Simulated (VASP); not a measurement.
# TiCl2 (Fm-3m) in VASP: notebook

One crystal, TiCl2, is run at these levels: r2SCAN+U; tasks: single point.

Everything below comes from runs of VASP 6.6.1. Logs are shortened: lines on timing, memory, paths and dates and some standing lists are left out, and cuts for length are marked.

## (1) The structure

The structure is cubic, space group Fm-3m (No. 225). The conventional cell has a = 5.966 Å, b = 5.966 Å, c = 5.966 Å, α = 90.00°, β = 90.00°, γ = 90.00°. Around Ti (site symmetry m-3m) lie 8 Cl at 2.58 Å. Around Cl (site symmetry -43m) lie 4 Ti at 2.58 Å.

The cell was built by a generator and needn't be a form met in nature.

## (2) Single point, r2SCAN+U, collinear spin, typed start

Contents of POSCAR:

```
TiCl2
1.0
    0.0000000000      2.9831989926      2.9831989926
    2.9831989926      0.0000000000      2.9831989926
    2.9831989926      2.9831989926      0.0000000000
Ti Cl
1 2
Direct
    0.0000000000      0.0000000000      0.0000000000
    0.2500000000      0.2500000000      0.2500000000
    0.7500000000      0.7500000000      0.7500000000
```

Contents of INCAR.step1:

```
PREC     = Accurate       # precision mode
ENCUT    = 520            # plane-wave cutoff, eV
ISMEAR   = 0              # smearing method
SIGMA    = 0.02           # smearing width, eV
LREAL    = False          # projectors in reciprocal space
LASPH    = True           # aspherical terms in the spheres
NELM     = 150            # most SCF steps
ISPIN    = 2              # spin polarisation
MAGMOM   = 1 0 0          # initial moments
LMAXMIX  = 4              # l up to which the mixer works
LDAU     = True           # DFT+U
LDAUTYPE = 2            
LDAUL    = 2 -1           # shell
LDAUU    = 4 0            # U, eV
LDAUJ    = 0 0          
NBANDS   = 24             # bands
GGA      = PE             # functional
ALGO     = Normal         # electronic algorithm
EDIFF    = 1E-4           # SCF threshold, eV
LWAVE    = True           # write WAVECAR
LCHARG   = False          # write CHGCAR
```

Contents of INCAR.step2:

```
PREC     = Accurate       # precision mode
ENCUT    = 520            # plane-wave cutoff, eV
EDIFF    = 1E-7           # SCF threshold, eV
ISMEAR   = 0              # smearing method
SIGMA    = 0.02           # smearing width, eV
LREAL    = False          # projectors in reciprocal space
LASPH    = True           # aspherical terms in the spheres
NELM     = 150            # most SCF steps
ALGO     = Normal         # electronic algorithm
ISIF     = 2              # what is computed and relaxed
LWAVE    = False          # write WAVECAR
LCHARG   = True           # write CHGCAR
ISPIN    = 2              # spin polarisation
MAGMOM   = 1 0 0          # initial moments
LORBIT   = 11             # projections on sites
LMAXMIX  = 4              # l up to which the mixer works
LDAU     = True           # DFT+U
LDAUTYPE = 2            
LDAUL    = 2 -1           # shell
LDAUU    = 4 0            # U, eV
LDAUJ    = 0 0          
LDAUPRINT= 1            
METAGGA  = R2SCAN         # meta-GGA
LMIXTAU  = True         
LELF     = True           # ELF
LVHAR    = True         
NBANDS   = 24             # bands
ISTART   = 1
```

Contents of KPOINTS:

```
Automatic mesh
0
Gamma
  6 6 6
```

Potentials or basis: VASP PAW PBE potentials, release 64 (Ti_sv, Cl).

Started as:

```
cat potpaw_PBE.64/Ti_sv/POTCAR potpaw_PBE.64/Cl/POTCAR > POTCAR
cp INCAR.step1 INCAR
mpirun -np 1 vasp_std > vasp.out
cp INCAR.step2 INCAR
mpirun -np 1 vasp_std > vasp.out
```

OUTCAR:

```text
PREC = Accurate
   ENCUT = 520
   EDIFF = 1E-7
   ISMEAR = 0
   LREAL = False
   LASPH = True
   NELM = 150
   ISIF = 2
   ISPIN = 2
   LORBIT = 11
   METAGGA = R2SCAN
   ISTART = 1

 ion  position               nearest neighbor table
   1  0.000  0.000  0.000-   3 2.58   3 2.58   3 2.58   2 2.58   3 2.58   2 2.58   2 2.58   2 2.58

   2  0.250  0.250  0.250-   1 2.58   1 2.58   1 2.58   1 2.58
   3  0.750  0.750  0.750-   1 2.58   1 2.58   1 2.58   1 2.58

  LATTYP: Found a face centered cubic cell.
 ALAT       =     5.9663979852

  Lattice vectors:

 A1 = (   0.0000000000,   2.9831989926,   2.9831989926)
 A2 = (   2.9831989926,   0.0000000000,   2.9831989926)
 A3 = (   2.9831989926,   2.9831989926,   0.0000000000)

Analysis of symmetry for initial positions (statically):
=====================================================================
 Subroutine PRICEL returns:
 Original cell was already a primitive cell.

 Routine SETGRP: Setting up the symmetry group for a
 face centered cubic supercell.

 Subroutine GETGRP returns: Found 48 space group operations
 (whereof 48 operations were pure point group operations)
 out of a pool of 48 trial point group operations.

The static configuration has the point symmetry O_h .

Analysis of symmetry for dynamics (positions and initial velocities):
=====================================================================
 Subroutine PRICEL returns:
 Original cell was already a primitive cell.

 Routine SETGRP: Setting up the symmetry group for a
 face centered cubic supercell.

 Subroutine GETGRP returns: Found 48 space group operations
 (whereof 48 operations were pure point group operations)
 out of a pool of 48 trial point group operations.

The dynamic configuration has the point symmetry O_h .

Analysis of structural, dynamic, and magnetic symmetry:
=====================================================================
 Subroutine PRICEL returns:
 Original cell was already a primitive cell.

 Routine SETGRP: Setting up the symmetry group for a
 face centered cubic supercell.

 Subroutine GETGRP returns: Found 48 space group operations
 (whereof 48 operations were pure point group operations)
 out of a pool of 48 trial point group operations.

The overall configuration has the point symmetry O_h .

 Subroutine INISYM returns: Found 48 space group operations
[... 161 lines left out ...]
  o =  0.0618  v =  0.0000 -0.9898  0.0000  0.1428  0.0000  0.0000  0.0000  0.0000  0.0000  0.0000      0.0000  0.0000  0.0000  0.0000  0.0000  0.0000  0.0000  0.0000  0.0000  0.0000
  o =  0.8323  v =  0.0000 -0.0000 -0.1228  0.0000  0.9924  0.0000  0.0000  0.0000  0.0000  0.0000      0.0000  0.0000  0.0000  0.0000  0.0000  0.0000  0.0000  0.0000  0.0000  0.0000
  o =  0.8323  v =  0.0000  0.0000  0.9924 -0.0000  0.1228  0.0000  0.0000  0.0000  0.0000  0.0000      0.0000  0.0000  0.0000  0.0000  0.0000  0.0000  0.0000  0.0000  0.0000  0.0000

 number of electron      26.0000003 magnetization       2.0000000

 Free energy of the ion-electron system (eV)
  ---------------------------------------------------
  ext. energy  EPLUGINS =         0.00000000
  ---------------------------------------------------
  free energy    TOTEN  =       -28.20336817 eV

  energy without entropy =      -28.20336817  energy(sigma->0) =      -28.20336817

 E-fermi :   6.1217     XC(G=0): -10.9410

 val. band max:        6.0236215490   @ k =  -0.3333   0.1667   0.0000
 cond. band min:       9.3747129485   @ k =   0.5000   0.5000   0.0000
 fundamental gap:      3.3510913995
 Fermi energy:         6.1216673611

 spin component 1

 k-point     1 :       0.0000    0.0000    0.0000
  band No.  band energies     occupation
      1     -52.3493      1.00000
      2     -27.7111      1.00000
      3     -27.7111      1.00000
      4     -27.7107      1.00000
      5     -11.7369      1.00000
      6      -8.9380      1.00000
[... 421 lines left out ...]
     23      19.1279      0.00000
     24      19.5764      0.00000
 Fermi energy:         6.1216673611

 spin component 2

 k-point     1 :       0.0000    0.0000    0.0000
  band No.  band energies     occupation
      1     -50.4945      1.00000
      2     -25.7836      1.00000
      3     -25.7836      1.00000
      4     -25.7832      1.00000
      5     -11.7045      1.00000
      6      -8.9454      1.00000
[... 421 lines left out ...]
     23      19.3005      0.00000
     24      20.4822      0.00000

------------------------ aborting loop because EDIFF is reached ----------------------------------------

  FORCE on cell =-STRESS in cart. coord.  units (eV):
  Direction    XX          YY          ZZ          XY          YZ          ZX
  --------------------------------------------------------------------------------------
  -------------------------------------------------------------------------------------
  Total        6.0229620      6.0229620      6.0229620     -0.0000000     -0.0000000      0.0000000
  in kB      181.7372865    181.7372865    181.7372865     -0.0000000     -0.0000000      0.0000000
  external PRESSURE =     181.7372865 kB  Pullay stress =       0.0000000 kB

 VOLUME and BASIS-vectors are now :
 -----------------------------------------------------------------------------
  energy-cutoff  :      520.00
  volume of cell :       53.10
      direct lattice vectors                 reciprocal lattice vectors
     0.000000000  2.983198993  2.983198993    -0.167605313  0.167605313  0.167605313
     2.983198993  0.000000000  2.983198993     0.167605313 -0.167605313  0.167605313
     2.983198993  2.983198993  0.000000000     0.167605313  0.167605313 -0.167605313

 POSITION                                       TOTAL-FORCE (eV/Angst)
 -----------------------------------------------------------------------------------
      0.00000      0.00000      0.00000         0.000000      0.000000      0.000000
      1.49160      1.49160      1.49160        -0.000000     -0.000000     -0.000000
      4.47480      4.47480      4.47480         0.000000      0.000000      0.000000
 -----------------------------------------------------------------------------------
    total drift:                                0.000000     -0.000000      0.000000

  FREE ENERGIE OF THE ION-ELECTRON SYSTEM (eV)
  ---------------------------------------------------
  free  energy   TOTEN  =       -28.2033681725 eV

  energy  without entropy=      -28.2033681725  energy(sigma->0) =      -28.20336817

 total charge

# of ion       s       p       d       tot
------------------------------------------
    1        2.100   6.058   1.992  10.150
    2        1.612   3.678   0.000   5.290
    3        1.612   3.678   0.000   5.290
--------------------------------------------------
tot          5.325  13.414   1.992  20.730

 magnetization (x)

# of ion       s       p       d       tot
------------------------------------------
    1        0.020   0.015   1.680   1.715
    2       -0.001  -0.015   0.000  -0.016
    3       -0.001  -0.015   0.000  -0.016
--------------------------------------------------
tot          0.019  -0.016   1.680   1.683
```

OSZICAR.step1:

```text
N       E                     dE             d eps       ncg     rms          rms(c)
DAV:   1     0.259163853029E+03    0.25916E+03   -0.12081E+04  1536   0.110E+03
DAV:   2     0.828387130936E+01   -0.25088E+03   -0.23654E+03  1672   0.326E+02
DAV:   3    -0.123542121138E+02   -0.20638E+02   -0.20311E+02  2096   0.929E+01
DAV:   4    -0.129682425127E+02   -0.61403E+00   -0.61061E+00  1976   0.153E+01
DAV:   5    -0.129831987923E+02   -0.14956E-01   -0.14955E-01  2096   0.232E+00    0.109E+01
DAV:   6    -0.121458577571E+02    0.83734E+00   -0.65329E+00  1688   0.231E+01    0.928E+00
DAV:   7    -0.130177630428E+02   -0.87191E+00   -0.14215E+00  1736   0.896E+00    0.417E+00
DAV:   8    -0.131190718283E+02   -0.10131E+00   -0.29479E-01  1864   0.421E+00    0.265E+00
DAV:   9    -0.132083447119E+02   -0.89273E-01   -0.13101E-01  1968   0.259E+00    0.897E-01
DAV:  10    -0.132327546832E+02   -0.24410E-01   -0.20247E-02  1816   0.118E+00    0.288E-01
DAV:  11    -0.132349718226E+02   -0.22171E-02   -0.21309E-03  2000   0.424E-01    0.125E-01
DAV:  12    -0.132352938354E+02   -0.32201E-03   -0.36020E-04  1672   0.138E-01    0.572E-02
DAV:  13    -0.132354012372E+02   -0.10740E-03   -0.74956E-05  1552   0.590E-02    0.271E-02
DAV:  14    -0.132354147858E+02   -0.13549E-04   -0.12132E-05  1296   0.233E-02
   1 F= -.13235415E+02 E0= -.13235415E+02  d E =-.196079E-22  mag=     1.9998
```

Run time: 64 s. Hardware: 1 thread of Intel Xeon 6975P-C (Granite Rapids), shared host; peak memory 0.23 GiB.

Results:

- Free energy: -28.2034 eV
- Pressure: 18.2 GPa
- Band gap on the k mesh: 3.35 eV, indirect (least direct gap 3.50 eV)
- Net moment: 2.00 μB per cell
- Site moments: Ti +1.72; Cl -0.02 μB
- Valence electrons inside the program's atomic spheres: Ti 10.15; Cl 5.29

Levels at points of the mesh, in eV from the valence-band top:
Spin up:
```tsv
k point	band 12	band 13	band 14	band 15	band 16	band 17
(0.00, 0.00, 0.00)	-2.27	-0.65	-0.64	5.11	6.04	6.05
(0.50, 0.00, 0.00)	-4.04	-0.04	-0.04	4.55	5.28	5.28
(0.50, 0.50, 0.00)	-1.23	-0.40	-0.15	4.57	4.92	4.92
```
Spin down:
```csv
k point,band 8,band 9,band 10,band 11,band 12,band 13,band 14,band 15,band 16,band 17
"(0.00, 0.00, 0.00)",-5.48,-5.48,-2.25,-2.25,-2.25,4.43,4.43,5.82,6.67,6.67
"(0.50, 0.00, 0.00)",-4.53,-4.39,-4.24,-3.98,-3.98,4.95,4.95,5.47,6.97,6.97
"(0.50, 0.50, 0.00)",-5.72,-5.72,-2.13,-2.13,-1.23,3.35,5.46,5.75,5.75,6.18
```

Eigenvalues of the final occupation matrices:
```
    site  spin  trace               eigenvalues
site 1 d     1   1.85  0.06 0.06 0.06 0.83 0.83
site 1 d     2   0.16  0.01 0.01 0.05 0.05 0.05
```

Caveat: the PAW data sets were made with another functional, which shifts forces and pressure a little.

(Part 1 of 4 ends here.)
